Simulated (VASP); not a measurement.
# SiH₃I: constrained molecular dynamics against held coordinates

SiH₃I, molecule in box, 5 atoms in the cell. PBE, constrained or biased molecular dynamics; PAW potentials Si, I, H (PBE set).

| Held coordinates | MD steps done | Energy drift (meV/atom/ps) | Spread of the total energy (meV/atom) | Largest error of a constraint | Time (s) |
|---|---|---|---|---|---|
| R 1 4 | 40 | -14.69 | 0.55 | 0.00000500 | 71 |
| R 1 5 | 40 | -8.14 | 0.20 | 0.00000500 | 62 |
| A 4 1 5 | 40 | 1.06 | 0.30 | 0.00000480 | 68 |
| M 1 4 5 | 40 | -8.78 | 0.28 | 0.00000500 | 74 |
| P 1 4 1 5 | 40 | -21.15 | 0.68 | 0.00000480 | 68 |
| W 1 4 1.78 9 14 | 40 | -6.03 | 0.14 | 0.00000500 | 66 |
| cX 1 | 40 | -43.63 | 0.68 | 0.00000490 | 67 |
| X 4 | 40 | -25.10 | 0.88 | 0.00000490 | 69 |
| difference of two bonds | 40 | -7.78 | 0.28 | 0.00000490 | 66 |
| norm of two bonds | 40 | -1.59 | 0.21 | 0.00000500 | 65 |
| coordination number | 40 | -12.64 | 0.31 | 0.00000420 | 65 |

Limits: the run is only 0.04 ps long, so its averages are rough.

## Input of the first row

INCAR:
```
SYSTEM = SiH3I
PREC = Normal
EDIFF = 1E-5
LREAL = .FALSE.
ALGO = Normal
NELMIN = 4
ISYM = 0
LWAVE = .FALSE.
LCHARG = .FALSE.
IBRION = 0
ISIF = 2
TEBEG = 400
POTIM = 1.0
RANDOM_SEED = 598516 0 0
ENCUT = 250
ISMEAR = 0
SIGMA = 0.02
MDALGO = 2
SMASS = 0
LBLUEOUT = .TRUE.
NSW = 40
```

KPOINTS:
```
k-points
0
Gamma
  1 1 1
```

ICONST:
```
R 1 4 0
R 1 5 7
A 4 1 5 7
M 1 4 5 7
P 1 4 1 5 7
W 1 4 1.78 9 14 7
cX 1 7
X 4 7
```

POSCAR:
```
SiH3I
1.0
    9.5000000000      0.0000000000      0.0000000000
    0.0000000000      8.5000000000      0.0000000000
    0.0000000000      0.0000000000      8.5000000000
Si I H
1 1 3
Direct
    0.4423947400      0.4773470600      0.5005823500
    0.6606368400      0.3605705900      0.5964764700
    0.3393631600      0.4796647000      0.6313117600
    0.3891631600      0.3802882400      0.3686882400
    0.4728263200      0.6394294100      0.4464647100
```

Commands:
```
cat potpaw_PBE.64/Si/POTCAR potpaw_PBE.64/I/POTCAR potpaw_PBE.64/H/POTCAR > POTCAR
mpirun -np 1 vasp_gam > vasp.out
```

ICONST of row 11:
```
R 1 4 0
R 1 5 0
D 1.3 1.3 0
```

VASP 6.6.1 took 71 s on 1 core (Intel Xeon Platinum 8375C @ 2.90GHz (Ice Lake)), a shared host.
